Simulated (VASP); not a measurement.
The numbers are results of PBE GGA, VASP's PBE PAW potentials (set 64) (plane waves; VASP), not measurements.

Input for VASP

File KPOINTS:
```
Regular mesh
0
gamma
7 7 7
0 0 0
```

POSCAR:
```
Be2C
2.1137120
  0.0000000000   1.0000000000   1.0000000000
  1.0000000000   0.0000000000   1.0000000000
  1.0000000000   1.0000000000   0.0000000000
Be C
2 1
Cartesian
  1.5000000000   1.5000000000   1.5000000000
  0.5000000000   0.5000000000   0.5000000000
  0.0000000000   0.0000000000   0.0000000000
```

### INCAR
```
SYSTEM = Be2C
PREC = Accurate
ENCUT = 400
EDIFF = 1E-6
NELM = 100
ALGO = Normal
LREAL = .FALSE.
LASPH = .TRUE.
ISMEAR = -1
SIGMA = 0.01
GGA = PE
LWAVE = .FALSE.
LCHARG = .FALSE.
ISIF = 2
```

POTCAR, in this order: Be C (PBE.64 set). Program: vasp_std.

At this cut-off the stress carries a Pulay error, which pulls relaxed volumes low.

Question: Predict the energy per atom (σ→0), pressure.

Answer: 
- energy per atom (σ→0) = -5.795 eV/atom
- pressure = 15.31 GPa

### OSZICAR
```
...
DAV:   6    -0.174699704297E+02    0.11000E+01   -0.39736E+00   320   0.115E+01    0.236E+00
DAV:   7    -0.173965033836E+02    0.73467E-01   -0.20578E-01   472   0.363E+00    0.135E+00
DAV:   8    -0.173864291146E+02    0.10074E-01   -0.10740E-02   320   0.156E+00    0.138E-01
DAV:   9    -0.173864677603E+02   -0.38646E-04   -0.58018E-05   536   0.721E-02    0.106E-01
DAV:  10    -0.173865003649E+02   -0.32605E-04   -0.10594E-04   328   0.953E-02    0.105E-02
DAV:  11    -0.173864972186E+02    0.31463E-05   -0.24095E-05   344   0.284E-02    0.217E-03
DAV:  12    -0.173864971986E+02    0.19995E-07   -0.58655E-07   192   0.800E-03
   1 F= -.17386497E+02 E0= -.17386497E+02  d E =-.536248E-14
```

The structure comes from a computed database's Be2C entry; how it stands against other phases isn't given here. The entry's lattice was scaled by 0.98 for this run, which makes the volume 5.9 % smaller, and the cell was held fixed.
